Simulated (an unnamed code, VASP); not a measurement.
# Cross-check of InP between VASP and the unnamed code

Aim: how closely do two programs agree when they are given the same cell, functional and k mesh? The cell is taken from a series of runs on this material, whose earlier steps may have relaxed, scaled, displaced or heated it; both programs get it as it stands.

Program: the unnamed code. Level of theory: plane waves, with VASP 6.6.1 beside it; PBE. Results are calculated unless marked as measured.

## 1. Starting point

The cell holds 2 atoms: 1 In and 1 P. Its edges and angles: a = 4.096 Å, b = 4.096 Å, c = 24.800 Å, α = 90.0°, β = 90.0°, γ = 120.0°. Vacuum lies along c.

## 2. The unnamed code: zone-centre phonons, PBE, pair 1

The unnamed code runs on its PAW soft_1 files.

Second derivatives magnify differences that forces hide, and they need a tight electronic threshold.

input.yaml reads:

```yaml
crystal:
  lattice:
    - [4.0958058667, 0.0, 0.0]
    - [-2.0479029333, 3.5470719295, 0.0]
    - [0.0, 0.0, 24.8]
  atoms:
    - { symbol: In, position: [0.3333333333, 0.6666666667, 0.4155862216] }
    - { symbol: P, position: [0.6666666667, 0.3333333333, 0.3908653913] }
  periodic: [true, true, false]
kpoints:
  mp_grid: { grid: [9, 9, 1] }
hamiltonian:
  xc: pbe
  pseudopotentials: { kind: paw, paw: { folder: soft_1 } }
scf:
  occupations: { method: fixed }
output:
  eigenvalues: true
phonons:
  method: dfpt
```

Started as:

```sh
dft run input.yaml --threads 4 --pin off --max-ram 16384MiB --backend cpu --events-out ev --progress --plain --runs-dir out
```

Numbers of over 12 decimals in the logs are rounded to 6 here.

The log of the run:

```text
Engine: dft, aarch64-unknown-linux-gnu
Pseudopotentials: kind: paw
Pseudopotential: In, paw, valence charge 13, recommended cutoff 420 eV (normal), soft_1/In.paw
Pseudopotential: P, paw, valence charge 5, recommended cutoff 420 eV (normal), soft_1/P.paw
Functional definition: PBE
  parameter kappa = 0.804
  parameter beta = 0.066725
  exchange = pbe_x(kappa = kappa, mu = beta*pi^2/3)
  correlation = pbe_c(beta = beta)
Crystal: 2 atoms, lattice volume = 360.297 Å³
Basis set: ecut = 420 eV, 7007 PW (Γ), exchange–correlation on 60×60×360 points (8 copies of the dense FFT grid, shifted against one another)
Bands: 13, of which v1, the nominal top of the filled ones, is band 9 counted from 1 (8 counted from 0)
Symmetry: 6 space group operations
k-points: 25 of 81 (irreducible under 2 space group operations, time reversal used)
Non-local potential: In, projectors of the file, l = 0: 2, l = 1: 2, l = 2: 2, l = 3: 1
Non-local potential: P, projectors of the file, l = 0: 2, l = 1: 2, l = 2: 1
PAW form: soft (Blöchl's): semilocal exchange-correlation on the pseudo side does not see the compensation charge
PAW one-centre angular grid: In, 590 points (default); XC on 64 Gauss nodes
PAW one-centre angular grid: P, 110 points (default); XC on 64 Gauss nodes
Initial density: superposition of atomic densities (neutral atoms: chi_scale 0, normalization atom)
Initial wavefunctions: pseudopotential atomic-orbital guess
Functional: x = pbe(κ = 0.804, μ = 0.219515), c = pbe(β = 0.066725)
SCF iter   1: F=—  HF=-6353.850767 eV  |F-HF|=—  |Δ(HF+E_count)|=         —  Δρ=1.66e-2  dr2=2.73e0  ethr=3.10e-3  ⟨swp⟩=7.7  Hψ=2336  notcnv=0  defer=49
preconditioner: auto → none  [insulator: Δε(μ)=2.062 eV  Ē_g=13.864 eV  n_scr=12 (ndim 8)  ℏωp=8.3 eV  f_vac=0.769  ε∞_Penn≈1.4]
SCF iter   2: F=—  HF=-6353.740004 eV  |F-HF|=—  |Δ(HF+E_count)|=   1.11e-1  Δρ=1.32e-2  dr2=3.66e0  ethr=3.10e-3  ⟨swp⟩=5.1  Hψ=1108  notcnv=0  defer=48
SCF iter   3: F=—  HF=-6353.204569 eV  |F-HF|=—  |Δ(HF+E_count)|=   5.35e-1  Δρ=5.58e-3  dr2=3.33e-1  ethr=3.10e-3  ⟨swp⟩=4.8  Hψ=1160  notcnv=0  defer=50
SCF iter   4: F=—  HF=-6353.148646 eV  |F-HF|=—  |Δ(HF+E_count)|=   5.59e-2  Δρ=2.63e-3  dr2=2.77e-2  ethr=1.85e-3  ⟨swp⟩=2.7  Hψ=612  notcnv=0  defer=49
SCF iter   5: F=—  HF=-6353.147066 eV  |F-HF|=—  |Δ(HF+E_count)|=   1.58e-3  Δρ=4.80e-4  dr2=3.60e-3  ethr=1.54e-4  ⟨swp⟩=3.7  Hψ=751  notcnv=0  defer=50
SCF iter   6: F=—  HF=-6353.146552 eV  |F-HF|=—  |Δ(HF+E_count)|=   5.14e-4  Δρ=1.16e-4  dr2=1.41e-4  ethr=2.00e-5  ⟨swp⟩=3.3  Hψ=670  notcnv=0  defer=50
SCF iter   7: F=—  HF=-6353.146547 eV  |F-HF|=—  |Δ(HF+E_count)|=   5.46e-6  Δρ=1.99e-5  dr2=1.73e-6  ethr=7.84e-7  ⟨swp⟩=2.7  Hψ=615  notcnv=0  defer=50
SCF iter   8: F=—  HF=-6353.146557 eV  |F-HF|=—  |Δ(HF+E_count)|=   1.03e-5  Δρ=5.22e-6  dr2=3.76e-7  ethr=9.63e-9  ⟨swp⟩=3.3  Hψ=725  notcnv=0  defer=50
SCF iter   9: F=—  HF=-6353.146557 eV  |F-HF|=—  |Δ(HF+E_count)|=   1.79e-8  Δρ=9.46e-7  dr2=3.56e-9  ethr=2.09e-9  ⟨swp⟩=2.9  Hψ=542  notcnv=0  defer=50
SCF iter  10: F=—  HF=-6353.146557 eV  |F-HF|=—  |Δ(HF+E_count)|=   2.48e-9  Δρ=1.98e-7  dr2=1.84e-10  ethr=1.98e-11  ⟨swp⟩=3.3  Hψ=745  notcnv=0  defer=50
SCF iter  11: F=-6353.146557 eV  HF=-6353.146557 eV  |F-HF|=3.46e-11  |Δ(HF+E_count)|=  1.57e-10  Δρ=7.67e-8  dr2=4.83e-11  ethr=1.00e-12  ⟨swp⟩=22.8  Hψ=4091  notcnv=0
SCF 1 converged in 11 iterations: F = -6353.146557 eV  dr2 = 4.83e-11
  greatest PAW one-centre occupation: 0.982 electrons in one spin orbital (limit 2), on the In atom at site 0 (counted from 0), in its partial waves of l = 2
DFPT response loops at Γ: preconditioner auto → none (the input reference at scf.mixing.eps_inf says where Resta's filter doesn't serve); β = 0.50; Broyden in place of MSR1
SCF converged after 11 iterations
Free energy (F): -6353.146557 eV
Harris-Foulkes:  -6353.146557 eV  (|F-HF|=3.46e-11)
Internal energy: -6353.146557 eV  (E = F + TS)
E sigma→0 (E₀):  -6353.146557 eV
Fermi energy:    -5.026842 eV
--- Per-component energies (eV) ---
  E_band       = -261.177571
  E_kinetic    = 286.269402
  E_local      = -12377.087926  (includes V_loc(G=0)·N_el)
  E_nonlocal   = 359.673382
  E_hartree    = 5951.876890
  E_xc         = -214.906345
  E_vxc        = -149.018480  (∫ρ·V_xc dr)
  E_paw        = -4767.439500  (= ΣΔE_a)
  E_vpaw       = -284.767987  (= ΣTr[D̂ρ^β])
  E_aug_tail   = 0.000154  (compensation charges beyond the density's cutoff)
  E_ewald      = 4408.467385
  E_smearing   = -0.000000  (= −TS)
  E_closure    = -0.000000  (closes the sum)
  Σ components = -6353.146557   (vs F -6353.146557, Δ=0.00e0)
--- Band table (eV; the first three rows and the last of 25) ---
  k-point 0: bands = [... 5 lower, -15.3277, -7.3200, -5.0268, -5.0268, -3.4252, -1.7514 (-1.7516°), -0.3547, 0.1765]
  k-point 1: bands = [... 5 lower, -15.2112, -7.3083, -5.9322, -5.2476, -2.8081, -1.5002 (-1.5004°), -0.2461, 0.0010]
  k-point 2: bands = [... 5 lower, -14.8748, -7.9661, -6.4706, -5.7172, -2.4617, -1.4242 (-1.4242°), -0.0722, 0.4488]
  k-point 24: bands = [... 5 lower, -14.1134, -9.5253, -7.1529, -5.7715, -2.6092, -0.0974 (-0.0975°), 0.2103, 1.0357]
  ° read free of the cell's end (the report's vacuum.weakly_bound_levels)
--- Phonons (Γ-DFPT): 4 representative perturbations + reference, on 25 of 81 k-points (Σ response iterations 14) ---
  k mesh reduced under 2 symmetry operations, with k and −k counted as one. Each operation leaves every solved perturbation unchanged. A smaller set is not used because it would not reduce the number of displacements times k-points to solve
  ASR residual: 1.230e-4 → 0.000e0 eV/Å²; symmetrization residual: 6.547e-6 eV/Å²
  ASR residual per site (eV/Å²): 4.31e-5 1.23e-4
  Γ frequencies (cm⁻¹): 0.00 0.00 0.00 158.17 358.62 358.62
  non-analytic LO–TO correction: not included (Born effective charges unavailable; polar crystals: no LO–TO splitting at Γ)
```

The job ended after 14 s (4 threads of Arm Neoverse V2, shared host; peak memory 0.94 GiB).

## 3. VASP: zone-centre phonons, PBE, pair 1

The same cell, functional and mesh now go to VASP, with its own data sets.

Lines of VASP's logs that name or quote its potential files are left out.

INCAR reads:

```
SYSTEM = InP
PREC = Accurate
ENCUT = 500
EDIFF = 1E-08
NELM = 120
ISMEAR = 0
SIGMA = 0.01
LREAL = .FALSE.
ALGO = Normal
GGA = PE
NBANDS = 15
LORBIT = 11
LWAVE = .FALSE.
LCHARG = .FALSE.
ISIF = 2
IBRION = 8
LASPH = .TRUE.
GGA_COMPAT = .FALSE.
EFERMI = MIDGAP
NELMDL = -8
KPAR = 2
```

POSCAR reads:

```
InP
1.0
    4.0958058667      0.0000000000      0.0000000000
   -2.0479029333      3.5470719295      0.0000000000
    0.0000000000      0.0000000000     24.8000000000
In P
1 1
Direct
    0.3333333333      0.6666666667      0.4155862216
    0.6666666666      0.3333333334      0.3908653913
```

KPOINTS reads:

```
Automatic mesh
0
Gamma
9 9 1
0 0 0
```

PAW data sets: In_d and P (PBE family, release 64).

Started as:

```sh
mpirun -np 2 vasp_std
```

The log of the run:

```text
[banner, memory and clock lines left out]
running    2 mpi-ranks, on    1 nodes
 distrk:  each k-point on    1 cores,    2 groups
 distr:  one band on    1 cores,    1 groups

 POSCAR found type information on POSCAR InP
 POSCAR found :  2 types and       2 ions
 LDA part: xc-table for (Slater+PW92), standard interpolation
 POSCAR, INCAR and KPOINTS ok, starting setup
 FFT: planning ... GRIDC
 FFT: planning ... GRID_SOFT
 FFT: planning ... GRID
 WAVECAR not read
 entering main loop
       N       E                     dE             d eps       ncg     rms          rms(c)
DAV:   1     0.109563086381E+03    0.10956E+03   -0.64615E+03   400   0.802E+02
DAV:   2     0.260218832995E+01   -0.10696E+03   -0.10437E+03   451   0.211E+02
DAV:   3    -0.787682320490E+01   -0.10479E+02   -0.10416E+02   459   0.758E+01
DAV:   4    -0.819760084737E+01   -0.32078E+00   -0.32015E+00   480   0.175E+01
DAV:   5    -0.821086543259E+01   -0.13265E-01   -0.13264E-01   568   0.275E+00
DAV:   6    -0.821110387791E+01   -0.23845E-03   -0.23844E-03   512   0.285E-01
DAV:   7    -0.821111015852E+01   -0.62806E-05   -0.62805E-05   598   0.456E-02
DAV:   8    -0.821111027515E+01   -0.11663E-06   -0.11658E-06   558   0.600E-03    0.592E+00
DAV:   9    -0.754680959668E+01    0.66430E+00   -0.14254E+00   596   0.160E+01    0.358E+00
DAV:  10    -0.750291320301E+01    0.43896E-01   -0.46980E-01   486   0.434E+00    0.106E+00
DAV:  11    -0.749395629271E+01    0.89569E-02   -0.47104E-02   497   0.223E+00    0.680E-01
DAV:  12    -0.748995644657E+01    0.39998E-02   -0.84505E-03   507   0.622E-01    0.184E-01
DAV:  13    -0.748924214549E+01    0.71430E-03   -0.12121E-03   573   0.276E-01    0.153E-01
DAV:  14    -0.748798248441E+01    0.12597E-02   -0.16909E-03   465   0.229E-01    0.148E-01
[...]
DAV:  24    -0.748952582744E+01   -0.38796E-05   -0.78234E-08   479   0.217E-03    0.782E-04
DAV:  25    -0.748952895333E+01   -0.31259E-05   -0.12513E-07   381   0.827E-04    0.554E-04
DAV:  26    -0.748952964198E+01   -0.68866E-06   -0.15113E-08   409   0.493E-04    0.289E-04
DAV:  27    -0.748952984310E+01   -0.20112E-06   -0.21116E-09   341   0.281E-04    0.182E-04
DAV:  28    -0.748952997052E+01   -0.12742E-06   -0.19756E-09   334   0.146E-04    0.113E-04
DAV:  29    -0.748953001434E+01   -0.43818E-07   -0.62328E-10   334   0.152E-04    0.401E-05
DAV:  30    -0.748953003467E+01   -0.20334E-07   -0.24959E-10   334   0.679E-05    0.453E-05
DAV:  31    -0.748953003989E+01   -0.52141E-08   -0.54104E-12   348   0.345E-05
   1 F= -.74895300E+01 E0= -.74895300E+01  d E =0.000000E+00
 Linear response reoptimize wavefunctions to high precision
DAV:   1    -0.748953004192E+01   -0.20300E-08    0.67650E-11   334   0.251E-05
DAV:   2    -0.748953004184E+01    0.81855E-10    0.10119E-10   376   0.125E-05
 Linear response DOF=           4
 Linear response progress:
  Degree of freedom:   1/  4
       N       E                     dE             d eps       ncg     rms          rms(c)
RMM:   1    -0.232469919957E+00   -0.23247E+00   -0.10036E-01  1646   0.489E+00
RMM:   2    -0.234907286022E+00   -0.24374E-02   -0.17111E-02  2131   0.116E+00    0.116E-01
RMM:   3    -0.234954169536E+00   -0.46884E-04   -0.20444E-03  2270   0.363E-01    0.654E-02
RMM:   4    -0.234808753719E+00    0.14542E-03   -0.23537E-04  2382   0.129E-01    0.355E-02
RMM:   5    -0.234796411732E+00    0.12342E-04   -0.46677E-05  2355   0.504E-02    0.628E-03
RMM:   6    -0.234799489046E+00   -0.30773E-05   -0.49293E-06  2608   0.212E-02    0.245E-03
RMM:   7    -0.234804850273E+00   -0.53612E-05   -0.10291E-06  2556   0.772E-03    0.140E-03
RMM:   8    -0.234805594288E+00   -0.74402E-06   -0.29136E-06  2531   0.334E-03    0.419E-04
RMM:   9    -0.234803718486E+00    0.18758E-05   -0.61080E-07  2714   0.156E-03    0.416E-04
RMM:  10    -0.234802944000E+00    0.77449E-06    0.63670E-08  2539   0.844E-04    0.173E-04
RMM:  11    -0.234802873373E+00    0.70627E-07   -0.15975E-07  2634   0.484E-04    0.176E-04
RMM:  12    -0.234802800252E+00    0.73121E-07    0.45633E-09  2754   0.274E-04    0.113E-04
RMM:  13    -0.234802772627E+00    0.27625E-07   -0.59420E-08  2643   0.161E-04    0.616E-05
RMM:  14    -0.234802757974E+00    0.14653E-07    0.20737E-08  2614   0.940E-05    0.353E-05
RMM:  15    -0.234802737336E+00    0.20638E-07   -0.89814E-09  2468   0.605E-05    0.911E-06
RMM:  16    -0.234802740906E+00   -0.35703E-08    0.13985E-08  2372   0.414E-05    0.232E-05
 first order change of Fermi-energy  -0.10116E+01
 force on displaced ion       1 direction 1 : -11.454   0.000   0.000
 Linear response progress:
  Degree of freedom:   2/  4
       N       E                     dE             d eps       ncg     rms          rms(c)
RMM:   1    -0.246969802809E+00   -0.24697E+00   -0.27775E-02   475   0.569E+00
RMM:   2    -0.251296162209E+00   -0.43264E-02   -0.17029E-02   618   0.109E+00    0.954E-02
RMM:   3    -0.251262116555E+00    0.34046E-04   -0.17264E-03   655   0.330E-01    0.399E-02
RMM:   4    -0.251084456648E+00    0.17766E-03   -0.13061E-04   705   0.101E-01    0.260E-02
RMM:   5    -0.250981727973E+00    0.10273E-03   -0.21655E-05   672   0.388E-02    0.370E-03
RMM:   6    -0.250976427504E+00    0.53005E-05   -0.33723E-06   757   0.161E-02    0.313E-03
RMM:   7    -0.250980246548E+00   -0.38190E-05   -0.49695E-07   747   0.535E-03    0.309E-03
RMM:   8    -0.250990254169E+00   -0.10008E-04   -0.27150E-07   645   0.302E-03    0.127E-03
RMM:   9    -0.251005598450E+00   -0.15344E-04   -0.47291E-07   704   0.311E-03    0.160E-03
RMM:  10    -0.251006761981E+00   -0.11635E-05   -0.11839E-07   760   0.160E-03    0.711E-04
RMM:  11    -0.251008592456E+00   -0.18305E-05   -0.22049E-07   684   0.177E-03    0.188E-03
RMM:  12    -0.251010103158E+00   -0.15107E-05   -0.66352E-08   734   0.918E-04    0.406E-04
RMM:  13    -0.251011670946E+00   -0.15678E-05   -0.60930E-08   697   0.900E-04    0.117E-03
RMM:  14    -0.251011508789E+00    0.16216E-06   -0.14561E-08   715   0.437E-04    0.240E-04
RMM:  15    -0.251011103469E+00    0.40532E-06   -0.10188E-08   710   0.367E-04    0.238E-04
RMM:  16    -0.251011260807E+00   -0.15734E-06    0.16262E-09   699   0.217E-04    0.205E-04
RMM:  17    -0.251010777591E+00    0.48322E-06   -0.10394E-09   696   0.197E-04    0.569E-05
RMM:  18    -0.251010794735E+00   -0.17144E-07    0.74804E-10   761   0.113E-04    0.151E-04
RMM:  19    -0.251010892087E+00   -0.97352E-07    0.26513E-09   701   0.686E-05    0.920E-05
RMM:  20    -0.251010993167E+00   -0.10108E-06    0.35326E-09   754   0.471E-05    0.123E-05
RMM:  21    -0.251011045831E+00   -0.52664E-07   -0.18012E-09   732   0.326E-05    0.236E-05
RMM:  22    -0.251011026795E+00    0.19036E-07    0.90517E-10   714   0.236E-05    0.240E-05
RMM:  23    -0.251010980097E+00    0.46698E-07    0.13898E-09   709   0.221E-05    0.614E-06
RMM:  24    -0.251010980379E+00   -0.28234E-09    0.37493E-10   720   0.163E-05    0.476E-06
 first order change of Fermi-energy   0.12297E+01
 force on displaced ion       1 direction 3 :  -0.000   0.000  -2.332
 Linear response progress:
  Degree of freedom:   3/  4
       N       E                     dE             d eps       ncg     rms          rms(c)
RMM:   1    -0.513520162574E-01   -0.51352E-01    0.31790E-02  2703   0.197E+00
RMM:   2    -0.475173405779E-01    0.38347E-02    0.35997E-03  2242   0.790E-01    0.170E-01
RMM:   3    -0.488111979668E-01   -0.12939E-02   -0.18136E-03  2206   0.281E-01    0.726E-02
RMM:   4    -0.491382279499E-01   -0.32703E-03   -0.24597E-04  2259   0.111E-01    0.229E-02
RMM:   5    -0.492009812183E-01   -0.62753E-04   -0.17786E-05  2373   0.346E-02    0.121E-02
RMM:   6    -0.492002746074E-01    0.70661E-06   -0.70014E-06  2399   0.151E-02    0.490E-03
RMM:   7    -0.492103778438E-01   -0.10103E-04   -0.23365E-06  2371   0.615E-03    0.160E-03
RMM:   8    -0.492208242940E-01   -0.10446E-04   -0.17501E-07  2525   0.330E-03    0.104E-03
RMM:   9    -0.492222652335E-01   -0.14409E-05    0.10470E-06  2625   0.156E-03    0.479E-04
RMM:  10    -0.492217034119E-01    0.56182E-06    0.10116E-06  2517   0.608E-04    0.337E-04
RMM:  11    -0.492217528994E-01   -0.49487E-07   -0.27993E-07  2538   0.277E-04    0.822E-05
RMM:  12    -0.492217798865E-01   -0.26987E-07   -0.16327E-07  2772   0.124E-04    0.638E-05
RMM:  13    -0.492218050940E-01   -0.25207E-07   -0.30266E-09  2697   0.502E-05    0.549E-05
RMM:  14    -0.492218185094E-01   -0.13415E-07    0.39330E-09  2420   0.300E-05    0.191E-05
RMM:  15    -0.492218122416E-01    0.62678E-08   -0.14224E-08  2627   0.147E-05    0.155E-05
 first order change of Fermi-energy   0.10116E+01
 force on displaced ion       2 direction 1 : -11.364   0.001   0.001
 Linear response progress:
  Degree of freedom:   4/  4
       N       E                     dE             d eps       ncg     rms          rms(c)
RMM:   1    -0.645137525985E-01   -0.64514E-01    0.44563E-02   751   0.158E+00
RMM:   2    -0.643981473929E-01    0.11561E-03   -0.17638E-04   669   0.437E-01    0.829E-02
RMM:   3    -0.646718630578E-01   -0.27372E-03   -0.90050E-04   713   0.174E-01    0.442E-02
RMM:   4    -0.647226292398E-01   -0.50766E-04   -0.58029E-05   732   0.532E-02    0.298E-02
RMM:   5    -0.647349336339E-01   -0.12304E-04   -0.21022E-05   686   0.286E-02    0.623E-03
RMM:   6    -0.647285654282E-01    0.63682E-05   -0.44884E-06   726   0.128E-02    0.422E-03
RMM:   7    -0.647254309438E-01    0.31345E-05   -0.71623E-07   711   0.472E-03    0.302E-03
RMM:   8    -0.647250610685E-01    0.36988E-06   -0.30802E-07   657   0.257E-03    0.240E-03
RMM:   9    -0.647230369318E-01    0.20241E-05   -0.29190E-07   722   0.234E-03    0.131E-03
RMM:  10    -0.647234965327E-01   -0.45960E-06   -0.47226E-08   732   0.102E-03    0.587E-04
RMM:  11    -0.647232011382E-01    0.29539E-06   -0.10874E-07   722   0.743E-04    0.668E-04
RMM:  12    -0.647228477289E-01    0.35341E-06    0.55621E-09   675   0.629E-04    0.259E-04
RMM:  13    -0.647229609270E-01   -0.11320E-06   -0.18125E-09   754   0.329E-04    0.195E-04
RMM:  14    -0.647232366452E-01   -0.27572E-06   -0.29419E-08   752   0.254E-04    0.983E-05
RMM:  15    -0.647233109664E-01   -0.74321E-07    0.10704E-07   757   0.131E-04    0.498E-05
RMM:  16    -0.647233369335E-01   -0.25967E-07    0.84820E-08   759   0.101E-04    0.264E-05
RMM:  17    -0.647233627541E-01   -0.25821E-07   -0.29643E-08   761   0.538E-05    0.109E-05
RMM:  18    -0.647233860068E-01   -0.23253E-07    0.98291E-09   752   0.505E-05    0.149E-05
RMM:  19    -0.647233927958E-01   -0.67890E-08    0.59342E-08   750   0.220E-05    0.389E-06
 first order change of Fermi-energy  -0.12304E+01
 force on displaced ion       2 direction 3 :  -0.000   0.000  -2.269
 Linear response finished
```

(Continued in part 2 of 2.)

[Lines on the potential files, build, host, timing and source positions are cut from VASP's logs without a mark.]

[Logs are printed without paths, hosts, clocks, repeated set-up lines and the standing remarks that a program may print on its own settings, such as how far it seeks lower states.]

[Hosts, paths, dates, database ids (printed as entryN), source tags and the programs' standing remarks are cut or masked in the printed files.]

[VASP runs that did not converge can be left out without a line of their own.]
